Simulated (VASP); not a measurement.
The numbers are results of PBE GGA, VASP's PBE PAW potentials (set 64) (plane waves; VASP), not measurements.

A VASP calculation is set up with these files.

### INCAR
```
! general
SYSTEM    =BeGa35N36
PREC      =Normal
ENCUT     =400
LREAL     =Auto
LASPH     =.TRUE.
ISYM      =0
NELECT    =289.0

! electronic loop
EDIFF     =1E-6
NELM      =100
NELMIN    =4
ALGO      =Fast
LMAXMIX   =4

! smearing
ISMEAR    =0
SIGMA     =0.05

! functional
GGA       =PE

! spin
ISPIN     =2
MAGMOM    =72*0.0139
NUPDOWN   =1

! output
LWAVE     =.TRUE.
LCHARG    =.FALSE.
LORBIT    =11

! other
LHYPERFINE=.TRUE.
```

### POSCAR
```
BeGa35N36
1
    4.8683178927    -8.4321738171     0.0000000000
    4.8683178927     8.4321738171     0.0000000000
    0.0000000000     0.0000000000    10.5562839806
Ga N Be
35 36 1
Direct
  0.2222841547   0.1114556664   0.2503200678
  0.1118231007   0.2237217581   0.9999799840
  0.2221658703   0.1112349513   0.7496518420
  0.1155445974   0.2273682165   0.4994277125
  0.2255966000   0.4461262948   0.2562717548
  0.1117631053   0.5546248708   0.0000463086
  0.2274858552   0.4469148252   0.7446766134
  0.1153550939   0.5543741435   0.4994819362
  0.2222544162   0.7773638747   0.2503538418
  0.1109886474   0.8887713327   0.9998175981
  0.2221484715   0.7772096990   0.7496860383
  0.1108001646   0.8885587782   0.4997422719
  0.5551627056   0.1108115475   0.2507467365
  0.4450781175   0.2236362717   0.0000128612
  0.5549403748   0.1105524710   0.7494985105
  0.4449417846   0.2272329084   0.4994341806
  0.5534576417   0.4460030672   0.2562692360
  0.4442682240   0.5554102509   0.9995715091
  0.5524982823   0.4467686606   0.7447862768
  0.5536132848   0.7740667837   0.2562876026
  0.4451147942   0.8879300107   0.0000779759
  0.5525580588   0.7720407645   0.7447030576
  0.4448121880   0.8836539068   0.4994406669
  0.8889023469   0.1108087324   0.2507492357
  0.7776629124   0.2220937459   0.9999387173
  0.8888751035   0.1106495683   0.7494676139
  0.7774953344   0.2218895941   0.4995641359
  0.8887386455   0.4446195263   0.2507534812
  0.7759725683   0.5546393075   0.0000770752
  0.8887622613   0.4445660715   0.7495534810
  0.7718718294   0.5544319026   0.4994292181
  0.8881878624   0.7773699125   0.2503311814
  0.7760596255   0.8879435872   0.0000412928
  0.8880385254   0.7771625278   0.7497032643
  0.7719267544   0.8837278751   0.4994590473
  0.2218219620   0.1105452754   0.4382891429
  0.1117512971   0.2236842738   0.1891171988
  0.2222211586   0.1112305776   0.9386466800
  0.1107879564   0.2217424629   0.6882990854
  0.2367092235   0.4515602600   0.4440632392
  0.1116512339   0.5546453615   0.1891459023
  0.2227974388   0.4446821509   0.9352812229
  0.1107121120   0.5553156676   0.6883045606
  0.2217653445   0.7774935301   0.4383131652
  0.1109598105   0.8887704046   0.1882111234
  0.2222362446   0.7775324630   0.9386582519
  0.1107667997   0.8885453230   0.6887049351
  0.5543967618   0.1102120861   0.4391289675
  0.4450991372   0.2235680639   0.1891143695
  0.5551878241   0.1107953055   0.9385916094
  0.4440910756   0.2216758104   0.6883440784
  0.5476870369   0.4513827757   0.4440215461
  0.4442333215   0.5553985959   0.1867826648
  0.5550094884   0.4446529767   0.9353358584
  0.4441766850   0.5552355690   0.6737588972
  0.5477826472   0.7624589629   0.4440432466
  0.4450771577   0.8879807768   0.1891708167
  0.5550404216   0.7768873671   0.9352969214
  0.4440333913   0.8885807836   0.6882969660
  0.8890164247   0.1103142092   0.4391327794
  0.7776395123   0.2221103886   0.1883742368
  0.8889010068   0.1108446805   0.9385792728
  0.7775613802   0.2219362983   0.6885541855
  0.8889009718   0.4449703836   0.4391134078
  0.7759438336   0.5545942968   0.1891579641
  0.8888407164   0.4446105497   0.9386129954
  0.7776055847   0.5553348448   0.6882921772
  0.8887918157   0.7775023069   0.4382616525
  0.7760750172   0.8880205471   0.1891291314
  0.8884950740   0.7775144721   0.9386959198
  0.7776900095   0.8886653355   0.6882951237
  0.4440238199   0.5550824574   0.5004823769
```

### KPOINTS
```
Automatic mesh
0
Gamma
1 1 1
0 0 0
```

POTCAR, in this order: Ga N Be (PBE.64 set). Program: vasp_gam. Read from the step before: WAVECAR.

The resulting files:

File OUTCAR:
```
 ion  position               nearest neighbor table
   1  0.222  0.111  0.250-  36 1.98  37 1.99  49 1.99  45 1.99   4 3.23  16 3.23  12 3.23  17 3.24
                             2 3.24  14 3.24  24 3.24   5 3.24  10 3.24  13 3.24   9 3.25  32 3.25
   2  0.112  0.224  1.000-  42 1.98  38 1.99  62 1.99  37 2.00   6 3.22  18 3.23   1 3.24   3 3.24
                            26 3.24  14 3.25  25 3.25  24 3.25  10 3.26  33 3.27   7 3.29   5 3.29
   3  0.222  0.111  0.750-  39 1.98  51 1.98  47 1.98  38 2.00  12 3.24  10 3.24   4 3.24  16 3.24
                            26 3.24  19 3.24   2 3.24  14 3.24   7 3.24  15 3.24  11 3.25  34 3.25
   4  0.116  0.227  0.499-  40 1.98  36 1.99  39 1.99  60 2.01   5 3.16   7 3.18   8 3.18  16 3.21
                             1 3.23   3 3.24  24 3.25  26 3.26  27 3.27  12 3.28  35 3.35
   5  0.226  0.446  0.256-  53 1.98  40 1.98  37 2.01  41 2.01   8 3.16   4 3.16  17 3.19  20 3.19
                             9 3.24   1 3.24  24 3.27  28 3.27  18 3.28   6 3.29   2 3.29
   6  0.112  0.555  0.000-  42 1.98  46 1.99  66 1.99  41 2.00   2 3.22  18 3.23  11 3.24   9 3.24
                            30 3.24  25 3.25  21 3.25  28 3.25  10 3.26  29 3.27   7 3.29   5 3.29
   7  0.227  0.447  0.745-  55 1.97  39 1.99  43 1.99  42 2.01  19 3.17  22 3.17   8 3.18   4 3.18
                            11 3.24   3 3.24  18 3.25  26 3.29  30 3.29   2 3.29   6 3.29
   8  0.115  0.554  0.499-  40 1.98  44 1.99  43 1.99  64 2.01   5 3.16   7 3.18   4 3.18  23 3.21
                             9 3.23  11 3.24  28 3.25  30 3.26  27 3.26  12 3.28  31 3.34
   9  0.222  0.777  0.250-  44 1.98  41 1.99  57 1.99  45 1.99  23 3.23   8 3.23  12 3.23   6 3.24
                             5 3.24  21 3.24  20 3.24  10 3.24  28 3.24  13 3.24  32 3.25   1 3.25
  10  0.111  0.889  1.000-  38 1.98  70 1.98  46 1.98  45 1.99   3 3.24  11 3.24  34 3.24   1 3.24
                             9 3.24  32 3.24  14 3.26  33 3.26   2 3.26   6 3.26  21 3.26  29 3.26
  11  0.222  0.777  0.750-  59 1.98  43 1.98  47 1.99  46 1.99  12 3.24  10 3.24  23 3.24   6 3.24
                             8 3.24  30 3.24   7 3.24  15 3.24  22 3.24  21 3.24   3 3.25  34 3.25
  12  0.111  0.889  0.500-  36 1.98  44 1.98  68 1.98  47 1.99   9 3.23  32 3.23   1 3.23   3 3.24
                            11 3.24  34 3.24  16 3.28   4 3.28  35 3.28   8 3.28  23 3.28  31 3.28
  13  0.555  0.111  0.251-  61 1.99  57 1.99  49 1.99  48 1.99  27 3.23   9 3.24   1 3.24  25 3.24
                            21 3.25  14 3.25  16 3.25  28 3.25  24 3.25  23 3.25  20 3.27  17 3.27
  14  0.445  0.224  0.000-  54 1.98  38 1.99  50 1.99  49 2.00  29 3.22  18 3.23   1 3.24   3 3.24
                            15 3.24   2 3.25  25 3.25  13 3.25  10 3.26  21 3.27  19 3.29  17 3.29
  15  0.555  0.111  0.749-  51 1.98  59 1.98  63 1.98  50 2.00  27 3.24  25 3.24  11 3.24   3 3.24
                            21 3.24  14 3.24  26 3.25  30 3.25  16 3.26  23 3.26  22 3.28  19 3.29
  16  0.445  0.227  0.499-  52 1.98  36 1.99  51 1.99  48 2.01  17 3.16  19 3.18  31 3.18   4 3.21
                             1 3.23   3 3.24  13 3.25  15 3.26  27 3.26  12 3.28  23 3.34
  17  0.553  0.446  0.256-  53 1.98  52 1.98  49 2.01  65 2.01  31 3.16  16 3.16   5 3.19  20 3.19
                             1 3.24  32 3.24  28 3.27  13 3.27  18 3.28  14 3.29  29 3.29
  18  0.444  0.555  1.000-  53 1.98  58 1.99  42 1.99  54 1.99   2 3.23  29 3.23  21 3.23   6 3.23
                            33 3.23  14 3.23  22 3.25  19 3.25   7 3.25  17 3.28   5 3.28  20 3.28
  19  0.552  0.447  0.745-  55 1.98  51 1.99  67 1.99  54 2.01   7 3.17  22 3.17  31 3.18  16 3.18
                             3 3.24  34 3.24  18 3.25  30 3.29  15 3.29  14 3.29  29 3.29
  20  0.554  0.774  0.256-  56 1.98  53 1.98  57 2.01  69 2.01  35 3.16  23 3.16   5 3.19  17 3.19
...
```

**OSZICAR**
```
       N       E                     dE             d eps       ncg     rms          rms(c)
DAV:   1    -0.426154898947E+03   -0.42615E+03   -0.62303E-06   776   0.597E-03    0.181E-03
RMM:   2    -0.426154898821E+03    0.12598E-06   -0.88546E-07   470   0.224E-03    0.980E-04
RMM:   3    -0.426154898795E+03    0.25526E-07   -0.43857E-07   523   0.120E-03    0.420E-04
RMM:   4    -0.426154898799E+03   -0.35088E-08   -0.91417E-08   257   0.619E-04
   1 F= -.42615490E+03 E0= -.42615490E+03  d E =-.136751E-11  mag=     1.0000
```

**OUTCAR**
```
------------------------ aborting loop because EDIFF is reached ----------------------------------------
  FORCE on cell =-STRESS in cart. coord.  units (eV):
  Direction    XX          YY          ZZ          XY          YZ          ZX
  --------------------------------------------------------------------------------------
  Total        3.0337440      3.4212963     -4.6599495      0.0084155      0.0119072     -0.0132969
  in kB        5.6082837      6.3247263     -8.6145432      0.0155572      0.0220121     -0.0245811
  external PRESSURE =       1.1061556 kB  Pullay stress =       0.0000000 kB
  volume of cell :      866.68
      direct lattice vectors                 reciprocal lattice vectors
     4.868317893 -8.432173817  0.000000000     0.102704879 -0.059296690  0.000000000
     4.868317893  8.432173817  0.000000000     0.102704879  0.059296690  0.000000000
     0.000000000  0.000000000 10.556283981     0.000000000  0.000000000  0.094730305
 POSITION                                       TOTAL-FORCE (eV/Angst)
 -----------------------------------------------------------------------------------
      1.62475     -0.93453      2.64245         0.002610     -0.004531      0.003285
      1.63354      0.94355     10.55607        -0.002721     -0.000781      0.008220
      1.62310     -0.93539      7.91354         0.005393      0.003084     -0.000697
      1.66941      0.94292      5.27210        -0.003909      0.005406     -0.003045
      3.27016      1.85954      2.70528         0.000080     -0.003109     -0.005407
      3.24419      3.73429      0.00049         0.002264      0.003517      0.001391
      3.28320      1.85026      7.86102        -0.003806     -0.001042     -0.007314
      3.26045      3.70188      5.27267         0.006204      0.003384     -0.004290
      4.86646      4.68078      2.64281         0.002374     -0.001643      0.004271
      4.86715      6.55840     10.55436        -0.005536     -0.002881      0.005629
      4.86519      4.68037      7.91390        -0.002956      0.002267     -0.000305
      4.86520      6.55820      5.27542         0.004388      0.000539      0.001814
      3.24217     -3.74685      2.64695         0.004960     -0.001413      0.010576
      3.25551     -1.86724      0.00014        -0.001107      0.002301      0.003655
      3.23983     -3.74716      7.91192        -0.002301      0.003444      0.000376
      3.27236     -1.83576      5.27217         0.005246      0.002714     -0.001745
      4.86569     -0.90608      2.70525        -0.002733     -0.008115      0.012039
      4.86675      0.93717     10.55176         0.005806     -0.001804     -0.023958
      4.86475     -0.89153      7.86218         0.000337      0.002263     -0.013784
      6.46357      1.85890      2.70544        -0.004272     -0.001834     -0.002621
      6.48969      3.73389      0.00082        -0.006941      0.001336     -0.000822
      6.44857      1.85072      7.86130        -0.002888      0.000159      0.003906
      6.46740      3.70039      5.27224         0.003948      0.003035      0.000226
      4.86691     -6.56102      2.64698         0.000390      0.007430      0.004377
      4.86713     -4.68466     10.55564        -0.003032      0.001051      0.003498
      4.86600     -6.56213      7.91159         0.000420     -0.003982      0.003609
      4.86532     -4.68496      5.27354        -0.003199     -0.003291      0.001984
      6.49121     -3.74489      2.64702        -0.000481     -0.003232     -0.004886
      6.47784     -1.86632      0.00081         0.002371     -0.000986     -0.001079
      6.49107     -3.74554      7.91250         0.003960     -0.001328     -0.005061
      6.45687     -1.83349      5.27212         0.002301     -0.000905     -0.000450
      8.10846     -0.93444      2.64257        -0.003065     -0.002684     -0.000511
      8.10090      0.94343      0.00044        -0.004361     -0.001972      0.000663
      8.10673     -0.93493      7.91408         0.002490      0.002088     -0.000492
      8.06025      0.94273      5.27243         0.005407     -0.002107     -0.003751
      1.61807     -0.93830      4.62670         0.003468     -0.000364      0.000607
      1.63301      0.94384      1.99637        -0.000679      0.001718     -0.005331
      1.62335     -0.93589      9.90862         0.000131      0.000643     -0.002386
      1.61886      0.93559      7.26588         0.008597      0.001727     -0.000044
      3.35071      1.81166      4.68766         0.001858      0.000363     -0.003960
      3.24374      3.73540      1.99668        -0.007187     -0.001287     -0.004657
      3.24950      1.87097      9.87309         0.006245     -0.002203      0.005099
      3.24243      3.74897      7.26594         0.000049     -0.003054      0.005757
      4.86471      4.68600      4.62696        -0.000738      0.001867      0.000372
      4.86700      6.55863      1.98681        -0.007183      0.001288      0.006549
      4.86719      4.68235      9.90874        -0.004139     -0.003221      0.001563
      4.86497      6.55836      7.27016        -0.001616     -0.002139      0.000473
      3.23553     -3.74544      4.63557        -0.001161      0.002863      0.003482
      3.25528     -1.86799      1.99634         0.002125      0.004888     -0.002988
      3.24222     -3.74719      9.90804        -0.001849      0.004862     -0.000570
      3.24116     -1.87544      7.26636         0.002214      0.001403     -0.004086
      4.86379     -0.81205      4.68722         0.006739     -0.002739      0.000780
      4.86653      0.93736      1.97173         0.001972      0.001899     -0.002619
      4.86667     -0.93055      9.87367        -0.002634      0.003855      0.006013
      4.86546      0.93647      7.11239         0.003008     -0.005321      0.005886
      6.37867      1.81019      4.68745         0.000456      0.004042     -0.003964
      6.48975      3.73464      1.99694        -0.001869     -0.001738     -0.004674
      6.48425      1.87065      9.87326        -0.004929     -0.005744      0.007595
      6.48759      3.74850      7.26586         0.004355      0.000390      0.000020
      4.86506     -6.56615      4.63561         0.000868     -0.004848      0.002534
      4.86710     -4.68432      1.98853         0.000620     -0.004302      0.005322
      4.86708     -6.56071      9.90791        -0.000649     -0.001588     -0.000950
      4.86587     -4.68513      7.26857        -0.000696      0.004592     -0.004865
      6.49371     -3.74330      4.63541         0.005478     -0.001793      0.003789
      6.47748     -1.86646      1.99681        -0.001742      0.001421     -0.005543
      6.49166     -3.74583      9.90827        -0.001226     -0.003148      0.001868
      6.48918     -1.87423      7.26581        -0.005865     -0.000534      0.002158
      8.11205     -0.93841      4.62641         0.001427      0.004675      0.004812
      8.10135      0.94394      1.99650        -0.006406     -0.000128     -0.003056
      8.11066     -0.93581      9.90914        -0.006099     -0.000138     -0.003325
      8.11235      0.93576      7.26584        -0.004173      0.005332      0.003085
      4.86397      0.93647      5.28323         0.003589      0.000084     -0.004045
 -----------------------------------------------------------------------------------
    total drift:                               -0.029095      0.016831     -0.463742
  FREE ENERGIE OF THE ION-ELECTRON SYSTEM (eV)
  ---------------------------------------------------
  free  energy   TOTEN  =      -426.1548987986 eV

  energy  without entropy=     -426.1548987986  energy(sigma->0) =     -426.15489880

 total charge

# of ion       s       p       d       tot
------------------------------------------
    1        0.999   1.351   0.358   2.708
    2        0.997   1.341   0.354   2.692
    3        0.999   1.354   0.360   2.712
    4        0.996   1.331   0.350   2.676
    5        0.999   1.331   0.348   2.679
    6        0.997   1.340   0.354   2.691
    7        0.997   1.338   0.353   2.687
    8        0.996   1.331   0.350   2.677
    9        0.999   1.351   0.358   2.708
   10        0.998   1.352   0.359   2.710
   11        0.999   1.354   0.360   2.712
   12        0.997   1.351   0.358   2.706
...
```
(Selected blocks of OUTCAR.)

At this cut-off the stress carries a Pulay error, which pulls relaxed volumes low. The cell is charged, with a uniform compensating background.  The supercell is sampled at Γ alone, which is coarse: total energies, pressure and levels can be off, energies of defects by several tenths of an eV.

The cell is a supercell with a defect, built from GaN (wurtzite): Be_Ga, charge -2. Be on a Ga site is a single acceptor, already filled at charge -1. The further electron, which gives the moment of 1 μB, sits in the conduction band and spreads over the whole cell, so this is not a bound charge state of the defect.
